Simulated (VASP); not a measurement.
Wanted: the native input for a VASP 6.6.1 run.

| Quantity | Value |
| --- | --- |
| Task | relaxation of cell and atoms |
| Functional | PBE |
| Potentials or basis | VASP PAW PBE potentials, release 64 (Mg, Cd, S) |
| Cutoff | 520 eV |
| k mesh | 4 × 4 × 2 |
| Occupations | gaussian, width 0.15 eV |
| Spin | no spin polarisation |
| Further INCAR settings | PREC = Normal; ALGO = Fast; EDIFF = 0.0001; IBRION = 2; EDIFFG = -0.08; NSW = 24; ISIF = 3 |

The structure of MgCd2S3 lies in POSCAR:

```
MgCd2S3
1.0
    4.2255279800      0.0000000000      0.0000000000
   -2.1127639900      3.6594145800      0.0000000000
    0.0000000000      0.0000000000     10.0518775400
Mg Cd S
1 2 3
Direct
    0.0000000000      0.0000000000      0.5000000000
    0.6666666700      0.3333333300      0.7492159000
    0.6666666700      0.3333333300      0.2507841000
    0.0000000000      0.0000000000      0.0000000000
    0.3333333300      0.6666666700      0.5000000000
    0.3333333300      0.6666666700      0.0000000000
```

The cell was built by a generator and needn't be a form met in nature.

The input as run:

INCAR

```
PREC = Normal
ENCUT = 520
EDIFF = 1E-4
ISMEAR = 0
SIGMA = 0.15
LREAL = False
LASPH = True
NELM = 60
ALGO = Fast
ISIF = 3
LWAVE = False
LCHARG = False
GGA = PE
IBRION = 2
NSW = 24
EDIFFG = -0.08
```

KPOINTS

```
regular mesh
0
Gamma
  4 4 2
```

Potentials or basis: VASP PAW PBE potentials, release 64 (Mg, Cd, S).

Run with:

```sh
$ cat potpaw_PBE.64/Mg/POTCAR potpaw_PBE.64/Cd/POTCAR potpaw_PBE.64/S/POTCAR > POTCAR
$ mpirun -np 1 vasp_std > vasp.out
```

Results of the run:

The relaxed volume is 23.25 Å³/atom, the relaxed cell is a = 4.307 Å, b = 4.307 Å, c = 8.681 Å, α = 90.00°, β = 90.00°, γ = 120.00° and the space group after relaxing (to 0.05 Å) is P-6m2 (No. 187). The energy gained by relaxing is 55.4 meV/atom, the ionic steps are 13 and the pressure after relaxing is -0.2 GPa. The largest force after relaxing is 0.052 eV/Å. The band gap on the k mesh is none (metal or under the smearing width).

Caveat: the k mesh is coarse (spacing up to 0.43 Å⁻¹), so the values aren't converged; the relaxation stopped at a loose force limit of 0.08 eV/Å, so its end isn't a converged minimum.

Wall time 120 s on 1 thread of Intel(R) Xeon(R) Platinum 8488C (Sapphire Rapids) (shared host), peak memory 0.19 GiB.
